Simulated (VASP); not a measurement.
MgF2 (rutile) is relaxed at rising pressure, each step from the one before. Symmetry mostly holds the structure type, and other phases were not tried. The mesh follows the cell, and a change of mesh leaves a small step in the series.

Data:

```yaml
crystal:
  lattice:
    - [4.67797, 0.00000, 0.00000]
    - [0.00000, 4.67797, 0.00000]
    - [0.00000, 0.00000, 3.08317]
  atoms:
    - { symbol: Mg, position: [0.00000, 0.00000, 0.00000] }
    - { symbol: Mg, position: [0.50000, 0.50000, 0.50000] }
    - { symbol: F, position: [0.30327, 0.30327, 0.00000] }
    - { symbol: F, position: [0.80327, 0.19673, 0.50000] }
    - { symbol: F, position: [0.19673, 0.80327, 0.50000] }
    - { symbol: F, position: [0.69673, 0.69673, 0.00000] }
```

Calculation: PBE GGA, VASP's PBE PAW potentials (set 64) (plane waves; VASP). Run with 620 eV cut-off, 5×5×7 Γ-centred mesh, Gaussian smearing of 0.050 eV, potentials Mg F.

```tsv
P (GPa)	V (Å³/atom)	H − H(0) (eV/atom)	space group	gap on the mesh (eV)	k-mesh
0	11.25	0.000	P4_2/mnm	6.87	5×5×7
5	___	___	P4_2/mnm	7.19	5×5×7
10	10.30	0.674	P4_2/mnm	7.48	5×5×7
20	9.68	1.300	P4_2/mnm	7.94	5×5×8
30	9.18	1.890	P4_2/mnm	8.34	5×5×8
45	___	___	P4_2/mnm	8.84	5×5×8
```

**Question.** What belongs in the gaps?

**Answer.** 
- 5, V (Å³/atom): 10.72
- 5, H − H(0) (eV/atom): 0.345
- 45, V (Å³/atom): 8.63
- 45, H − H(0) (eV/atom): 2.727

Pressures at which the relaxation failed are left out.

The compound is MgF2 in the rutile structure.
